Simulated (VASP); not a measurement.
# H on Cu(111): binding against coverage, part 2 of 9

Aim: adsorption energy and work function of H on Cu(111) from low coverage to a full layer.

VASP 6.6.1, plane waves and PAW; the level of theory is named at each step.

So far. Step 3 (Relaxing the atoms): The run ended after 3 ionic steps, 0.002 eV below its first step, once the forces on the free atoms met EDIFFG = -0.03. Step 3 (Relaxing the atoms): Energy at zero smearing: -6.73835 eV.

## Step 4: Relaxing the slab, cell 1 x 1, k-mesh 12×12×1

This step: PBE; plane waves and PAW (Cu) (VASP 6.6.1).

System of this step: Cu(111). The cell holds 4 atoms: 4 Cu. Its edges and angles: a = 2.566 Å, b = 2.566 Å, c = 21.284 Å, α = 90.0°, β = 90.0°, γ = 60.0°. It derives from Cu. 4 layers of fcc Cu, cut at this functional's lattice. Vacuum lies along c.

The free atoms relax, while those held by selective dynamics keep their cut positions.

The input, INCAR:

```
SYSTEM = Cu
PREC = Normal
ENCUT = 330
EDIFF = 1E-05
NELM = 120
ISMEAR = 1
SIGMA = 0.15
LREAL = .FALSE.
ALGO = Fast
GGA = PE
NBANDS = 28
LASPH = .TRUE.
LORBIT = 11
LWAVE = .FALSE.
LCHARG = .FALSE.
KPAR = 8
IBRION = 2
NSW = 30
ISIF = 2
EDIFFG = -0.03
POTIM = 0.4
MAXMIX = 40
IDIPOL = 3
LDIPOL = .TRUE.
DIPOL = 0.5 0.5 0.5
```

The input, POSCAR:

```
Cu
1.0
    2.5656253280      0.0000000000      0.0000000000
    1.2828126640      2.2218967106      0.0000000000
    0.0000000000      0.0000000000     21.2844729247
Cu
4
Selective dynamics
Direct
    0.0000000000      0.0000000000      0.3523695400  F F F
    0.3333333300      0.3333333300      0.4507898500  F F F
    0.6666666700      0.6666666700      0.5492101500  T T T
    0.0000000000      0.0000000000      0.6476304600  T T T
```

The input, KPOINTS:

```
Automatic mesh
0
Gamma
12 12 1
0 0 0
```

Potentials, in the order of the species: Cu (PBE family, release 64).

Launch:

```
$ mpirun -np 8 vasp_std
```

The log of the run:

```text
[banner, memory and clock lines left out]
running    8 mpi-ranks, on    1 nodes
 distrk:  each k-point on    1 cores,    8 groups
 distr:  one band on    1 cores,    1 groups

 POSCAR found type information on POSCAR Cu
 POSCAR found :  1 types and       4 ions
 [... a notice as in an earlier step ...]

 LDA part: xc-table for (Slater+PW92), standard interpolation
 POSCAR, INCAR and KPOINTS ok, starting setup
 FFT: planning ... GRIDC
 FFT: planning ... GRID_SOFT
 FFT: planning ... GRID
 WAVECAR not read
 entering main loop
       N       E                     dE             d eps       ncg     rms          rms(c)
DAV:   1     0.319776883951E+03    0.31978E+03   -0.15400E+04  1064   0.147E+03
DAV:   2     0.473352553657E+01   -0.31504E+03   -0.30532E+03  1068   0.339E+02
DAV:   3    -0.166247039799E+02   -0.21358E+02   -0.20328E+02  1132   0.137E+02
DAV:   4    -0.172246661882E+02   -0.59996E+00   -0.59802E+00  1200   0.273E+01
DAV:   5    -0.172399475772E+02   -0.15281E-01   -0.15280E-01  1248   0.340E+00    0.148E+01
RMM:   6    -0.155387532407E+02    0.17012E+01   -0.36162E+01  1070   0.915E+01    0.862E+00
RMM:   7    -0.140214793226E+02    0.15173E+01   -0.77645E+00  1066   0.460E+01    0.117E+00
RMM:   8    -0.140222846851E+02   -0.80536E-03   -0.39611E-01  1079   0.539E+00    0.767E-01
RMM:   9    -0.140248130467E+02   -0.25284E-02   -0.93169E-02  1084   0.329E+00    0.248E-01
RMM:  10    -0.140244370523E+02    0.37599E-03   -0.27435E-02  1231   0.147E+00    0.193E-01
RMM:  11    -0.140237936903E+02    0.64336E-03   -0.45482E-03  1151   0.604E-01    0.155E-01
RMM:  12    -0.140236129405E+02    0.18075E-03   -0.12220E-03  1128   0.346E-01    0.134E-01
RMM:  13    -0.140229075053E+02    0.70544E-03   -0.94303E-04  1078   0.328E-01    0.412E-02
RMM:  14    -0.140228627086E+02    0.44797E-04   -0.28740E-04  1081   0.197E-01    0.263E-02
RMM:  15    -0.140228931016E+02   -0.30393E-04   -0.11912E-04  1029   0.109E-01    0.185E-02
RMM:  16    -0.140230432355E+02   -0.15013E-03   -0.10954E-04  1024   0.938E-02    0.143E-02
RMM:  17    -0.140230999628E+02   -0.56727E-04   -0.31497E-05   745   0.537E-02    0.971E-03
RMM:  18    -0.140231723735E+02   -0.72411E-04   -0.21801E-05   679   0.426E-02    0.699E-03
RMM:  19    -0.140231858274E+02   -0.13454E-04   -0.11767E-05   647   0.416E-02    0.372E-03
RMM:  20    -0.140231980853E+02   -0.12258E-04   -0.44373E-06   626   0.174E-02    0.209E-03
RMM:  21    -0.140232021619E+02   -0.40766E-05   -0.11847E-06   615   0.109E-02
   1 F= -.14023202E+02 E0= -.14021547E+02  d E =-.140232E+02
 curvature:   0.00 expect dE= 0.000E+00 dE for cont linesearch  0.000E+00
 trial: gam= 0.00000 g(F)=  0.363E-03 g(S)=  0.000E+00 ort = 0.000E+00 (trialstep = 0.100E+01)
 search vector abs. value=  0.363E-03
 bond charge predicted
       N       E                     dE             d eps       ncg     rms          rms(c)
DAV:   1    -0.140234628165E+02   -0.26473E-03   -0.80044E-02  1200   0.170E+00    0.176E-02
RMM:   2    -0.140235337351E+02   -0.70919E-04   -0.74747E-04  1064   0.368E-01    0.131E-02
RMM:   3    -0.140235641967E+02   -0.30462E-04   -0.28243E-04  1071   0.157E-01    0.120E-02
RMM:   4    -0.140235662078E+02   -0.20111E-05   -0.44646E-05   817   0.894E-02
   2 F= -.14023566E+02 E0= -.14021933E+02  d E =-.364046E-03
[...]
3 F= -.14024247E+02 E0= -.14022669E+02  d E =-.104526E-02
[...]
4 F= -.14025063E+02 E0= -.14023601E+02  d E =-.186078E-02
[...]
5 F= -.14025140E+02 E0= -.14023734E+02  d E =-.193787E-02
[...]
6 F= -.14025657E+02 E0= -.14024223E+02  d E =-.517119E-03
 trial-energy change:   -0.000517  1 .order   -0.000446   -0.000539   -0.000354
 step:   4.0069(harm=  4.0069)  dis= 0.00000  next Energy=   -14.025926 (dE=-0.786E-03)
 bond charge predicted
       N       E                     dE             d eps       ncg     rms          rms(c)
DAV:   1    -0.140247812388E+02    0.87622E-03   -0.10414E+00  1100   0.631E+00    0.835E-02
RMM:   2    -0.140262692601E+02   -0.14880E-02   -0.11595E-02  1069   0.141E+00    0.202E-01
RMM:   3    -0.140274446461E+02   -0.11754E-02   -0.67589E-03  1233   0.700E-01    0.293E-01
RMM:   4    -0.140269149146E+02    0.52973E-03   -0.54444E-04  1102   0.254E-01    0.239E-01
RMM:   5    -0.140269465664E+02   -0.31652E-04   -0.22335E-04   951   0.120E-01    0.240E-01
RMM:   6    -0.140268258253E+02    0.12074E-03   -0.37445E-05   769   0.755E-02    0.226E-01
RMM:   7    -0.140266087014E+02    0.21712E-03   -0.70559E-05   977   0.736E-02    0.191E-01
RMM:   8    -0.140264334728E+02    0.17523E-03   -0.12362E-04  1093   0.891E-02    0.154E-01
RMM:   9    -0.140263695196E+02    0.63953E-04   -0.39533E-05   810   0.646E-02    0.139E-01
RMM:  10    -0.140264602495E+02   -0.90730E-04   -0.74102E-06   605   0.383E-02    0.151E-01
RMM:  11    -0.140264851517E+02   -0.24902E-04   -0.23128E-06   580   0.114E-02    0.154E-01
RMM:  12    -0.140264190890E+02    0.66063E-04   -0.84982E-06   610   0.305E-02    0.140E-01
RMM:  13    -0.140264375256E+02   -0.18437E-04   -0.24197E-06   592   0.222E-02    0.145E-01
RMM:  14    -0.140263194316E+02    0.11809E-03   -0.40485E-05   797   0.567E-02    0.124E-01
RMM:  15    -0.140262604797E+02    0.58952E-04   -0.39579E-05   765   0.598E-02    0.121E-01
RMM:  16    -0.140260304587E+02    0.23002E-03   -0.53694E-04  1705   0.167E-01    0.487E-02
RMM:  17    -0.140260146210E+02    0.15838E-04   -0.15406E-05   668   0.391E-02    0.364E-02
RMM:  18    -0.140260064583E+02    0.81627E-05   -0.24917E-05   685   0.386E-02
   7 F= -.14026006E+02 E0= -.14024686E+02  d E =-.866423E-03
 curvature:  -3.51 expect dE=-0.199E-04 dE for cont linesearch -0.198E-04
 trial: gam=-0.08089 g(F)=  0.566E-05 g(S)=  0.000E+00 ort = 0.623E-04 (trialstep = 0.190E+01)
 search vector abs. value=  0.798E-07
 reached required accuracy - stopping structural energy minimisation
```

Wall time 36 s (8 MPI ranks of AMD EPYC 7R13 (Zen 3), shared host); peak memory 1.2 GiB.

OUTCAR, selected parts (step 4):

```text
  LATTYP: Found a hexagonal cell.
 ALAT       =     2.5656253280
 C/A-ratio  =     8.2960176191

 Subroutine GETGRP returns: Found 12 space group operations
 (whereof 12 operations were pure point group operations)

The static configuration has the point symmetry D_3d.

 Found     19 irreducible k-points:

   k-points           NKPTS =     19   k-points in BZ     NKDIM =     19   number of bands    NBANDS=     28

   dimension x,y,z NGX =    12 NGY =   12 NGZ =   96
   dimension x,y,z NGXF=    24 NGYF=   24 NGZF=  192

   ENCUT  =  330.0 eV  24.25 Ry    4.92 a.u.   3.80  3.80 31.53*2*pi/ulx,y,z

   NELECT =      44.0000    total number of electrons

 dipolmoment           0.000000      0.000000     -0.000528 electrons x Angstroem

 E-fermi :   0.0450

 k-point     1 :       0.0000    0.0000    0.0000
  band No.  band energies     occupation
    ...
     21      -1.6139      2.00000
     22      -1.4660      2.00000
     23      -1.4660      2.00000
     24      -1.0685      2.00000
     25      -0.0545      1.89263
     26       4.3524      0.00000
     27       4.4237      0.00000
     28       5.7193      0.00000

 k-point     2 :       0.0833   -0.0000    0.0000
  band No.  band energies     occupation
    ...
     20      -1.8150      2.00000
     21      -1.6195      2.00000
     22      -1.6160      2.00000
     23      -1.4625      2.00000
     24      -0.6529      2.00000
     25       0.4752     -0.00038
     26       4.5289      0.00000
     27       4.6368      0.00000
     28       5.9287      0.00000

  Total       -0.9151216     -0.9151216     -0.2810032     -0.0000000      0.0000000     -0.0000000
  in kB      -12.0839635    -12.0839635     -3.7105807     -0.0000000      0.0000000     -0.0000000
  external PRESSURE =      -9.2928359 kB  Pullay stress =       0.0000000 kB

  energy-cutoff  :      330.00
  volume of cell :      121.33
      direct lattice vectors                 reciprocal lattice vectors
     2.565625328  0.000000000  0.000000000     0.389768525 -0.225032963  0.000000000
     1.282812664  2.221896711  0.000000000     0.000000000  0.450065926  0.000000000
     0.000000000  0.000000000 21.284472925     0.000000000  0.000000000  0.046982606

 POSITION                                       TOTAL-FORCE (eV/Angst)
 -----------------------------------------------------------------------------------
      0.00000      0.00000      7.50000         0.000000     -0.000000      0.091976
      1.28281      0.74063      9.59482        -0.000000     -0.000000     -0.075049
      2.56563      1.48126     11.66565        -0.000000     -0.000000     -0.009768
      0.00000      0.00000     13.74014         0.000000      0.000000     -0.007159
 -----------------------------------------------------------------------------------
    total drift:                               -0.000006     -0.000003      0.006867

  FREE ENERGIE OF THE ION-ELECTRON SYSTEM (eV)
  ---------------------------------------------------
  free  energy   TOTEN  =       -14.0260064583 eV

  energy  without entropy=      -14.0220451655  energy(sigma->0) =      -14.02468603

 vacuum level on the upper side and lower side of the slab         4.375         4.387

 total charge
# of ion       s       p       d       tot
------------------------------------------
    1        0.447   0.285   9.183   9.915
    2        0.442   0.374   9.174   9.990
    3        0.443   0.378   9.174   9.995
    4        0.449   0.289   9.183   9.920
--------------------------------------------------
tot          1.781   1.326  36.714  39.820

[... 1 part as in an earlier step ...]

[... 7 further parts left out ...]
```

CONTCAR:

```
Cu
   1.00000000000000
     2.5656253279999999    0.0000000000000000    0.0000000000000000
     1.2828126639999999    2.2218967105999998    0.0000000000000000
     0.0000000000000000    0.0000000000000000   21.2844729247000011
  Cu
     4
Selective dynamics
Direct
     0.0000000000000000    0.0000000000000000    0.3523695399999980   F   F   F
     0.3333333300000021    0.3333333300000021    0.4507898499999996   F   F   F
     0.6666666699999979    0.6666666699999979    0.5480826189655000   T   T   T
     0.0000000000000000    0.0000000000000000    0.6455478018435133   T   T   T
```

The run keeps the 6 symmetry operations of its start, so it cannot find a distortion of lower symmetry.

Relaxation path:

| step | energy less that of the first step (eV) | largest force (eV/Å) |
| --- | --- | --- |
| 1 | 0.0000 | 0.0950 |
| 2 | -0.0004 | 0.0616 |
| 3 | -0.0010 | 0.0585 |
| 4 | -0.0019 | 0.0828 |
| 5 | -0.0019 | 0.0953 |
| 6 | -0.0025 | 0.0622 |
| 7 | -0.0028 | 0.0098 |

The atoms that moved most (Å):

| atom | dx | dy | dz | length |
| --- | --- | --- | --- | --- |
| Cu4 | 0.000 | 0.000 | -0.044 | 0.044 |
| Cu3 | 0.000 | 0.000 | -0.024 | 0.024 |

Final coordinates:

```cif
data_structure
_symmetry_space_group_name_H-M 'P 1'
_symmetry_Int_Tables_number 1
_cell_length_a 2.5656
_cell_length_b 2.5656
_cell_length_c 21.2845
_cell_angle_alpha 90.000
_cell_angle_beta 90.000
_cell_angle_gamma 60.000
_cell_volume 121.33
loop_
_atom_site_label
_atom_site_type_symbol
_atom_site_fract_x
_atom_site_fract_y
_atom_site_fract_z
_atom_site_occupancy
Cu1 Cu 0.00000 0.00000 0.35237 1
Cu2 Cu 0.33333 0.33333 0.45079 1
Cu3 Cu 0.66667 0.66667 0.54808 1
Cu4 Cu 0.00000 0.00000 0.64555 1
```

Numbers from this step:

```
electronic cycles       : 70
electrons               : 44
free energy (TOTEN)     : -14.03 eV
energy at zero smearing : -14.02 eV
Fermi energy            : 0.045 eV
dipole moment           : 0, 0, -5.28e-4 e·Å
```

The run ended after 7 ionic steps, 0.003 eV below its first step, once the forces on the free atoms met EDIFFG = -0.03.

## Step 5: The vacuum level, cell 1 x 1, k-mesh 12×12×1

A static run writes the electrostatic potential without exchange and correlation (LVHAR), which is flat in the vacuum and gives the level to count from. The dipole correction cancels the field that unlike faces would set up across the vacuum.

The input, INCAR:

```
SYSTEM = Cu
PREC = Normal
ENCUT = 330
EDIFF = 1E-06
NELM = 120
ISMEAR = 1
SIGMA = 0.15
LREAL = .FALSE.
ALGO = Fast
GGA = PE
NBANDS = 28
LASPH = .TRUE.
LORBIT = 11
LWAVE = .FALSE.
LCHARG = .FALSE.
KPAR = 8
IDIPOL = 3
LDIPOL = .TRUE.
DIPOL = 0.5 0.5 0.499
LVHAR = .TRUE.
LVACPOTAV = .TRUE.
```

POSCAR, as its differences from that of step 4:

```diff
@@ -11,3 +11,3 @@
     0.3333333300      0.3333333300      0.4507898500  F F F
-    0.6666666700      0.6666666700      0.5492101500  T T T
-    0.0000000000      0.0000000000      0.6476304600  T T T
+    0.6666666700      0.6666666700      0.5480826190  T T T
+    0.0000000000      0.0000000000      0.6455478018  T T T
```

KPOINTS is that of step 4.

Launch:

```
$ mpirun -np 8 vasp_std
```

The log of the run:

```text
[... set-up lines as in an earlier step ...]
 entering main loop
       N       E                     dE             d eps       ncg     rms          rms(c)
DAV:   1     0.320765243920E+03    0.32077E+03   -0.15400E+04  1064   0.147E+03
DAV:   2     0.519038125517E+01   -0.31557E+03   -0.30562E+03  1064   0.340E+02
DAV:   3    -0.165824385014E+02   -0.21773E+02   -0.20714E+02  1136   0.139E+02
DAV:   4    -0.172321708601E+02   -0.64973E+00   -0.64628E+00  1192   0.278E+01
DAV:   5    -0.172485541385E+02   -0.16383E-01   -0.16381E-01  1252   0.354E+00    0.148E+01
RMM:   6    -0.155227335198E+02    0.17258E+01   -0.36032E+01  1150   0.914E+01    0.856E+00
RMM:   7    -0.140243808591E+02    0.14984E+01   -0.77037E+00  1107   0.459E+01    0.118E+00
RMM:   8    -0.140259797876E+02   -0.15989E-02   -0.40324E-01  1158   0.530E+00    0.729E-01
RMM:   9    -0.140301440824E+02   -0.41643E-02   -0.88088E-02  1206   0.309E+00    0.336E-01
RMM:  10    -0.140314223596E+02   -0.12783E-02   -0.29811E-02  1308   0.152E+00    0.349E-01
RMM:  11    -0.140271552053E+02    0.42672E-02   -0.62545E-03  1209   0.979E-01    0.174E-01
RMM:  12    -0.140260956820E+02    0.10595E-02   -0.23711E-03  1233   0.578E-01    0.128E-01
RMM:  13    -0.140256596713E+02    0.43601E-03   -0.16746E-03  1191   0.460E-01    0.541E-02
RMM:  14    -0.140256232592E+02    0.36412E-04   -0.55374E-04  1279   0.226E-01    0.334E-02
RMM:  15    -0.140257043442E+02   -0.81085E-04   -0.23901E-04  1230   0.139E-01    0.208E-02
RMM:  16    -0.140258230334E+02   -0.11869E-03   -0.97975E-05  1202   0.111E-01    0.108E-02
RMM:  17    -0.140258813188E+02   -0.58285E-04   -0.42241E-05  1268   0.541E-02    0.782E-03
RMM:  18    -0.140259678704E+02   -0.86552E-04   -0.28337E-05  1208   0.385E-02    0.424E-03
RMM:  19    -0.140259724402E+02   -0.45698E-05   -0.57578E-06   972   0.236E-02    0.273E-03
RMM:  20    -0.140259886496E+02   -0.16209E-04   -0.54251E-06   912   0.170E-02    0.299E-03
RMM:  21    -0.140259916026E+02   -0.29530E-05   -0.12530E-06   735   0.137E-02    0.174E-03
RMM:  22    -0.140260019055E+02   -0.10303E-04   -0.94336E-07   752   0.105E-02    0.239E-03
RMM:  23    -0.140260026521E+02   -0.74664E-06   -0.23399E-07   679   0.675E-03
 -----------------------------------------------------------------------------
|                                                                             |
|           W    W    AA    RRRRR   N    N  II  N    N   GGGG   !!!           |
|           W    W   A  A   R    R  NN   N  II  NN   N  G    G  !!!           |
|           W    W  A    A  R    R  N N  N  II  N N  N  G       !!!           |
|           W WW W  AAAAAA  RRRRR   N  N N  II  N  N N  G  GGG   !            |
|           WW  WW  A    A  R   R   N   NN  II  N   NN  G    G                |
|           W    W  A    A  R    R  N    N  II  N    N   GGGG   !!!           |
|                                                                             |
|     Did not find any points to average over, which means that no vacuum     |
|     field-free region was found. Please increase the size of  your cell     |
|     in the dimension of the dipole correction to obtain accurate            |
|     workfunction values.                                                    |
|                                                                             |
 -----------------------------------------------------------------------------

   1 F= -.14026003E+02 E0= -.14024702E+02  d E =-.390166E-02
```

It took 11 s on 8 MPI ranks; peak memory 1 GiB.

Parts of OUTCAR (step 5):

```text
   NELECT =      44.0000    total number of electrons

 dipolmoment           0.000000      0.000000     -0.000243 electrons x Angstroem

 E-fermi :   0.0427

 k-point     1 :       0.0000    0.0000    0.0000
  band No.  band energies     occupation
    ...
     21      -1.6160      2.00000
     22      -1.4682      2.00000
     23      -1.4682      2.00000
     24      -1.0688      2.00000
     25      -0.0551      1.88393
     26       4.3575      0.00000
     27       4.4273      0.00000
     28       5.7132      0.00000

  Total       -0.8429652     -0.8429652     -0.1885841      0.0000000      0.0000000      0.0000000
  in kB      -11.1311550    -11.1311550     -2.4902086      0.0000000      0.0000000      0.0000000
  external PRESSURE =      -8.2508396 kB  Pullay stress =       0.0000000 kB

 POSITION                                       TOTAL-FORCE (eV/Angst)
 -----------------------------------------------------------------------------------
      0.00000      0.00000      7.50000        -0.000000      0.000000      0.090419
      1.28281      0.74063      9.59482        -0.000000     -0.000000     -0.075306
      2.56563      1.48126     11.66565        -0.000000     -0.000000     -0.007644
      0.00000      0.00000     13.74014         0.000000     -0.000000     -0.007469
 -----------------------------------------------------------------------------------
    total drift:                               -0.000005     -0.000003      0.011116

  FREE ENERGIE OF THE ION-ELECTRON SYSTEM (eV)
  ---------------------------------------------------
  free  energy   TOTEN  =       -14.0260026521 eV

  energy  without entropy=      -14.0221009929  energy(sigma->0) =      -14.02470210

 vacuum level on the upper side and lower side of the slab         4.827         4.836

[... 6 parts as in an earlier step ...]

[... 11 further parts left out ...]
```

This step gave:

```yaml
electronic_cycles: 23
fermi_energy: 0.0427 eV
dipole_moment: 0, 0, -2.43e-4 e·Å
vacuum_levels: 4.839, 4.846 eV
work_functions_of_the_upper_and_lower_face: 4.796, 4.804 eV
```

Zero at the Fermi level. Planar average of the electrostatic potential against height:

| height (Å) | planar average of the electrostatic potential (eV) |
| --- | --- |
| 0.0 | 4.80 |
| 0.5 | 4.80 |
| 1.0 | 4.80 |
| 1.5 | 4.80 |
| 2.0 | 4.80 |
| 2.5 | 4.80 |
| 3.0 | 4.80 |
| 3.5 | 4.80 |
| 4.0 | 4.80 |
| 4.5 | 4.78 |
| 5.0 | 4.74 |
| 5.5 | 4.56 |
| 6.0 | 3.92 |
| 6.5 | 1.77 |
| 7.0 | -7.97 |
| 7.5 | -14.7 |
| 8.0 | -8.01 |
| 8.5 | 0.413 |
| 9.0 | -6.00 |
| 9.5 | -14.5 |
| 10.0 | -10.2 |
| 10.5 | -0.290 |
| 11.0 | -4.36 |
| 11.5 | -14.0 |
| 12.0 | -11.6 |
| 12.5 | -1.23 |
| 13.0 | -2.77 |
| 13.5 | -13.0 |
| 14.0 | -12.7 |
| 14.5 | -1.93 |
| 15.0 | 3.14 |
| 15.5 | 4.34 |
| 16.0 | 4.67 |
| 16.5 | 4.76 |
| 17.0 | 4.79 |
| 17.5 | 4.79 |
| 18.0 | 4.80 |
| 18.5 | 4.80 |
| 19.0 | 4.80 |
| 19.5 | 4.80 |
| 20.0 | 4.80 |
| 20.5 | 4.80 |
| 21.0 | 4.80 |

Force by atom:

| atom | x (eV/Å) | y (eV/Å) | z (eV/Å) | size |
| --- | --- | --- | --- | --- |
| Cu1 | 0.0000 | 0.0000 | 0.0904 | 0.0904 |
| Cu2 | 0.0000 | 0.0000 | -0.0753 | 0.0753 |
| Cu3 | 0.0000 | 0.0000 | -0.0076 | 0.0076 |
| Cu4 | 0.0000 | 0.0000 | -0.0075 | 0.0075 |

The vacuum level lies 4.80 eV above the Fermi level at the upper face; both faces agree, as the slab has next to no dipole.

The program found no field-free point at its default tolerance, and its printed vacuum level lies off the flat part of the planar average, by -0.01 eV at the upper face; the levels here are read from the flat part.

(Continued in part 3 of 9.)

[Lines on the potential files, build, host, timing and source positions are cut from VASP's logs without a mark.]

[Logs are printed without paths, hosts, clocks, repeated set-up lines and the standing remarks that a program may print on its own settings, such as how far it seeks lower states.]

[Hosts, paths, dates, database ids (printed as entryN), source tags and the programs' standing remarks are cut or masked in the printed files.]

[Runs that stopped without an error message from VASP are left out.]

[In band tables of VASP the shares of atoms and orbitals are scaled to a sum of 1 inside the atoms' spheres.]
